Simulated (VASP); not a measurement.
```xyz
8
Lattice="4.4445 0.0000 0.0000 0.0000 4.4445 0.0000 0.0000 0.0000 27.4891" Properties=species:S:1:pos:R:3 pbc="T T T"
Sn     4.4445     2.2223     9.2259
Sn     2.2223     4.4445    12.0040
Sn     0.0000     2.2223    15.4850
Sn     2.2223     4.4445    18.2631
Te     0.0000     2.2223    12.1837
Te     2.2223     4.4445     9.0153
Te     0.0000     2.2223    18.4737
Te     2.2223     0.0000    15.3054
```

The numbers are results of PBEsol GGA, VASP's PBE PAW potentials (set 64) (plane waves; VASP), not measurements. Numerical set-up: PREC = Normal, 400 eV cut-off, 5×5×1 Γ-centred mesh, Gaussian smearing of 0.050 eV, potentials Sn_d Te.

What does the run give for the energy per atom (σ→0)?

| Item | Result |
|---|---|
| energy per atom (σ→0) | -4.096 eV/atom |

The cell is a thin slab with vacuum, built from SnTe (rock salt, which distorts at low temperature): (100) face.
